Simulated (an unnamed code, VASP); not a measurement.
**One calculation of Al5C, two programs**

```
Al C
1.0
     0.00000    3.63683    3.63683
     3.63683    0.00000    3.63683
     3.63683    3.63683    0.00000
Al C
5 1
Direct
  0.25000 0.25000 0.25000
  0.12610 0.62463 0.62463
  0.62463 0.62463 0.62463
  0.62463 0.12610 0.62463
  0.62463 0.62463 0.12610
  0.00000 0.00000 0.00000
```

Change from the starting cell: species swapped into the HoCu5 type (F-43m, No. 216).

Alike in both runs: functional PBE; k mesh 4 × 4 × 4; occupations gaussian, width 0.1 eV; no spin polarisation.

The unnamed code relaxed the structure, and its values are those at the end. VASP's run is a single point on that final structure, the one shown.

```csv
,VASP,unnamed code
version,VASP 6.6.1,unnamed code
potentials or method,"VASP PAW PBE potentials, release 64 (Al, C)","scalar-relativistic, plane waves, PAW"
plane-wave cutoff (eV),520,420
valence electrons in the cell,19,19
```

|  | VASP | unnamed code | unnamed code less VASP |
| --- | --- | --- | --- |
| gap on the k mesh at the Fermi level (eV) | none | none | - |
| pressure (GPa) | 0.3 | 0.3 | +0.02 |

A gap of «none» marks a metal or a gap that the smearing closes.

Caveats: the k mesh is coarse (spacing up to 0.37 Å⁻¹), so the values aren't converged.

Cost of the runs:

- unnamed code: 2.1 s of wall time on 1 thread of an AMD EPYC 9R45 (Zen 5), started by `dft run input.yaml --threads 1 --pin off --max-ram 2048MiB --backend cpu --events-out ev --progress --plain --runs-dir out`.

Each time is that of a single run on a host shared with other jobs, which can slow it. The unnamed code's time covers its whole relaxation, of 4 steps. The unnamed code was a development build.
